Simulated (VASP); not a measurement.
A cell of AlN (wurtzite) near equilibrium:

```yaml
crystal:
  lattice:
    - [1.56509, -2.71082, 0.00000]
    - [1.56509, 2.71082, 0.00000]
    - [0.00000, 0.00000, 5.01173]
  atoms:
    - { symbol: Al, position: [0.66667, 0.33333, 0.50005] }
    - { symbol: Al, position: [0.33333, 0.66667, 0.00005] }
    - { symbol: N, position: [0.66667, 0.33333, 0.88195] }
    - { symbol: N, position: [0.33333, 0.66667, 0.38195] }
```

Method: PBE GGA, VASP's PBE PAW potentials (set 64) (plane waves; VASP).

```tsv
run	ΔE (meV/atom)	σxx	σyy	σzz	largest shear component, with its sign (GPa)
as it is	0.0	-0.25	-0.25	0.04	0.00
after one change	5.0	7.61	2.34	2.14	0.00
```
Stress is in GPa, positive when the cell is compressed.

Q: Which change was made?
A) shear strain γ_yz = -1.5 % with the ions relaxed
B) uniaxial strain of -2.0 % along x with the ions relaxed
C) uniaxial strain of +0.5 % along y with the ions relaxed
D) shear strain γ_xy = -4.0 %

A: B, uniaxial strain of -2.0 % along x with the ions relaxed

The compound is AlN in the wurtzite structure.
